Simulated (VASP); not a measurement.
Consider the following.

```
SrSe
1.0
    0.00000     3.12000     3.12000
    3.12000     0.00000     3.12000
    3.12000     3.12000     0.00000
Sr Se
1 1
Direct
  0.00000   0.00000   0.00000
  0.50000   0.50000   0.50000
```

All values below come from PBEsol GGA, VASP's PBE PAW potentials (set 64) (plane waves; VASP). Numerical set-up: 400 eV cut-off, 7×7×7 Γ-centred mesh, Gaussian smearing of 0.050 eV, potentials Sr_sv Se.

Question: The ions, cell shape and volume are relaxed. Which structure does the run end with?

Answer: 
```
SrSe
1.0
    0.00000     3.10192     3.10192
    3.10192     0.00000     3.10192
    3.10192     3.10192     0.00000
Sr Se
1 1
Direct
  0.00000   0.00000   0.00000
  0.50000   0.50000   0.50000
```
Space group Fm-3m (225), at a tolerance of 0.03 Å.

Question: How do energy and volume change from the first to the last step?

Answer: The energy (σ→0) changes by -1.3 meV/atom and the volume by -1.7 %, in 3 ionic steps.

```csv
step,E(σ→0) (eV),max force (eV/Å),pressure (GPa),volume (Å³)
1,-9.8293,0.000,-0.76,60.74
2,-9.8317,0.000,0.17,59.48
3,-9.8318,0.000,-0.01,59.69
```

The compound is SrSe in the rock salt structure. This run relaxes it. Symmetry was kept, so distortions that lower it aren't found.
